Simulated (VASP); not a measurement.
These are PBE GGA, VASP's PBE PAW potentials (set 64) (plane waves; VASP) values and carry that method's errors.

The input files of a VASP run:

File KPOINTS:
```
kpoints
0
G
14 14 2
0 0 0
```

### POSCAR
```
Ni, (111) planes slid
1
    2.4890160000     0.0000000000     0.0000000000
   -1.2445080000     2.1555510000     0.0000000000
    0.0000000000     0.0000000000    18.2904570000
Ni
9
Direct
  0.0000000000   0.0000000000   0.0001000000
  0.6666670000   0.3333330000   0.1112110000
  0.3333330000   0.6666670000   0.2223220000
  0.0000000000   0.0000000000   0.3334330000
  0.6666670000   0.3333330000   0.4445440000
  0.3333330000   0.6666670000   0.5556560000
  0.0000000000   0.0000000000   0.6667670000
  0.6666670000   0.3333330000   0.7778780000
  0.3333330000   0.6666670000   0.8889890000
```

INCAR:
```
! general
SYSTEM =Ni, (111) planes slid
PREC   =Normal
ENCUT  =400   ! plane-wave cut-off (eV)
LREAL  =Auto   ! projection in real space or not
LASPH  =.TRUE.   ! aspherical one-centre terms
SYMPREC=1E-4

! electronic loop
EDIFF  =1E-5   ! SCF stop (eV)
NELM   =100   ! most electronic steps
NELMIN =4
ALGO   =Normal   ! blocked Davidson
LMAXMIX=4   ! l cut-off of mixed one-centre charges

! smearing
ISMEAR =1   ! Methfessel-Paxton
SIGMA  =0.1

! functional
GGA    =PE   ! PBE

! spin
ISPIN  =2
MAGMOM =9*0.7

! ions
IBRION =2   ! conjugate gradients
NSW    =40
ISIF   =2
EDIFFG =-0.03

! output
LWAVE  =.TRUE.
LCHARG =.FALSE.
LORBIT =10
```

POTCAR, in this order: Ni (PBE.64 set). Program: vasp_std.

Output of the run:

**OUTCAR**
```
 ion  position               nearest neighbor table
   1  0.000  0.000  0.000-   2 2.49   9 2.49   2 2.49   9 2.49   2 2.49   9 2.49
   2  0.667  0.333  0.111-   3 2.49   1 2.49   3 2.49   1 2.49   1 2.49   3 2.49
   3  0.333  0.667  0.222-   2 2.49   4 2.49   2 2.49   4 2.49   4 2.49   2 2.49
   4  0.000  0.000  0.333-   3 2.49   5 2.49   3 2.49   5 2.49   5 2.49   3 2.49
   5  0.667  0.333  0.445-   4 2.49   4 2.49   4 2.49   6 2.49   6 2.49   6 2.49
   6  0.333  0.667  0.556-   7 2.49   7 2.49   7 2.49   5 2.49   5 2.49   5 2.49
   7  0.000  0.000  0.667-   6 2.49   8 2.49   6 2.49   8 2.49   8 2.49   6 2.49
   8  0.667  0.333  0.778-   9 2.49   7 2.49   9 2.49   7 2.49   7 2.49   9 2.49
   9  0.333  0.667  0.889-   8 2.49   1 2.49   8 2.49   1 2.49   1 2.49   8 2.49
  LATTYP: Found a hexagonal cell.
 ALAT       =     2.4890160000
 C/A-ratio  =     7.3484690335
 Subroutine PRICEL returns following result:
  LATTYP: Found a face centered cubic cell.
 ALAT       =     3.5199965902
 Subroutine GETGRP returns: Found 12 space group operations
The static configuration has the point symmetry C_3v.
 The point group associated with its full space group is D_3d.
The dynamic configuration has the point symmetry C_3v.
The overall configuration has the point symmetry C_3v.
 Subroutine INISYM returns: Found 12 space group operations
 Subroutine IBZKPT returns following result:
 Found     48 irreducible k-points:

...
```

File OSZICAR:
```
       N       E                     dE             d eps       ncg     rms          rms(c)
DAV:   1     0.621078338463E+03    0.62108E+03   -0.32357E+04 11064   0.189E+03
DAV:   2    -0.344541231438E+01   -0.62452E+03   -0.60031E+03 10945   0.389E+02
DAV:   3    -0.573657794322E+02   -0.53920E+02   -0.48115E+02 11236   0.149E+02
DAV:   4    -0.584317790726E+02   -0.10660E+01   -0.10599E+01 11693   0.243E+01
DAV:   5    -0.584601536676E+02   -0.28375E-01   -0.28372E-01 15795   0.272E+00    0.298E+01
DAV:   6    -0.521481395595E+02    0.63120E+01   -0.91570E+01 11258   0.952E+01    0.185E+01
DAV:   7    -0.493329893918E+02    0.28152E+01   -0.15323E+01 11721   0.392E+01    0.560E+00
DAV:   8    -0.492466439117E+02    0.86345E-01   -0.15474E-01 12719   0.256E+00    0.282E+00
DAV:   9    -0.492243504210E+02    0.22293E-01   -0.10574E-02 14468   0.691E-01    0.904E-01
DAV:  10    -0.492199521510E+02    0.43983E-02   -0.31885E-03 13937   0.422E-01    0.306E-01
DAV:  11    -0.492200584146E+02   -0.10626E-03   -0.55283E-04 11319   0.189E-01    0.257E-01
DAV:  12    -0.492213299986E+02   -0.12716E-02   -0.85074E-05 12703   0.726E-02    0.230E-01
DAV:  13    -0.492228347143E+02   -0.15047E-02   -0.39958E-04 13443   0.149E-01    0.113E-01
DAV:  14    -0.492229817840E+02   -0.14707E-03   -0.34074E-04 12432   0.145E-01    0.408E-02
DAV:  15    -0.492229894670E+02   -0.76831E-05   -0.55559E-05  9521   0.682E-02
   1 F= -.49222989E+02 E0= -.49222355E+02  d E =-.492230E+02  mag=     5.4942
```

File OUTCAR:
```
------------------------ aborting loop because EDIFF is reached ----------------------------------------
  FORCE on cell =-STRESS in cart. coord.  units (eV):
  Direction    XX          YY          ZZ          XY          YZ          ZX
  --------------------------------------------------------------------------------------
  Total       -0.0280191     -0.0280191     -0.7031609      0.0000000     -0.0000000      0.0000000
  in kB       -0.4574611     -0.4574610    -11.4803407      0.0000000     -0.0000000      0.0000000
  external PRESSURE =      -4.1317543 kB  Pullay stress =       0.0000000 kB
  volume of cell :       98.13
      direct lattice vectors                 reciprocal lattice vectors
     2.489016000  0.000000000  0.000000000     0.401765196  0.231959253  0.000000000
    -1.244508000  2.155551000  0.000000000     0.000000000  0.463918506  0.000000000
     0.000000000  0.000000000 18.290457000     0.000000000  0.000000000  0.054673320
 POSITION                                       TOTAL-FORCE (eV/Angst)
 -----------------------------------------------------------------------------------
      0.00000      0.00000      0.00183        -0.000000      0.000000      0.000000
      1.24451      0.71852      2.03410         0.000000     -0.000000     -0.000000
     -0.00000      1.43703      4.06637        -0.000000      0.000000     -0.000000
      0.00000      0.00000      6.09864        -0.000000      0.000000     -0.000000
      1.24451      0.71852      8.13091        -0.000000     -0.000000     -0.000000
     -0.00000      1.43703     10.16320         0.000000      0.000000      0.000000
      0.00000      0.00000     12.19547        -0.000000     -0.000000     -0.000000
      1.24451      0.71852     14.22774        -0.000000     -0.000000     -0.000000
     -0.00000      1.43703     16.26002        -0.000000     -0.000000     -0.000000
 -----------------------------------------------------------------------------------
    total drift:                                0.000002      0.000004     -0.000898
  FREE ENERGIE OF THE ION-ELECTRON SYSTEM (eV)
  ---------------------------------------------------
  free  energy   TOTEN  =       -49.2229894670 eV

  energy  without entropy=      -49.2210872129  energy(sigma->0) =      -49.22235538

 total charge

# of ion       s       p       d       tot
------------------------------------------
    1        0.497   0.496   8.311   9.304
    2        0.497   0.496   8.311   9.304
    3        0.497   0.496   8.311   9.304
    4        0.497   0.496   8.311   9.304
    5        0.497   0.496   8.311   9.304
    6        0.497   0.496   8.311   9.304
    7        0.497   0.496   8.311   9.304
    8        0.497   0.496   8.311   9.304
    9        0.497   0.496   8.311   9.304
--------------------------------------------------
tot          4.470   4.466  74.798  83.734

 magnetization (x)

# of ion       s       p       d       tot
------------------------------------------
    1       -0.007  -0.026   0.656   0.623
    2       -0.007  -0.026   0.656   0.623
    3       -0.007  -0.026   0.656   0.623
    4       -0.007  -0.026   0.656   0.623
    5       -0.007  -0.026   0.656   0.623
    6       -0.007  -0.026   0.656   0.623
    7       -0.007  -0.026   0.656   0.623
    8       -0.007  -0.026   0.656   0.623
    9       -0.007  -0.026   0.656   0.623
--------------------------------------------------
tot         -0.066  -0.235   5.906   5.605

 reached required accuracy - stopping structural energy minimisation
```
(Selected blocks of OUTCAR.)

The cell is a supercell, built from Ni (fcc). It is the zero-slip start of a series in which (111) planes are slid, so it is still perfect, ferromagnetic fcc Ni. Cubic symmetry makes the true stress isotropic: the difference between XX and ZZ here is a numerical artefact of the finite k-mesh and basis, not a property of nickel.
